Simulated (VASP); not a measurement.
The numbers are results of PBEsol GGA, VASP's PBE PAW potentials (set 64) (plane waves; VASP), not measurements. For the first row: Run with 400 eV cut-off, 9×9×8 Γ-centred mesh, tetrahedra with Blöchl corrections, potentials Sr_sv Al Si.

```csv
system,energy (eV/atom)
SrAlSi (space group P-6m2),-4.3075
Sr (fcc),-1.8384
Al (fcc),-4.0930
Si (diamond),-5.7459
```

The references are the elements' solids at the same level; no temperature or zero-point terms are added.

**Question.** What is the formation energy per atom of SrAlSi?

**Answer.** The references average (1×(-1.8384) + 1×(-4.0930) + 1×(-5.7459))/3 = -3.8924 eV, so the formation energy is -4.3075 − (-3.8924) = -0.415 eV/atom.
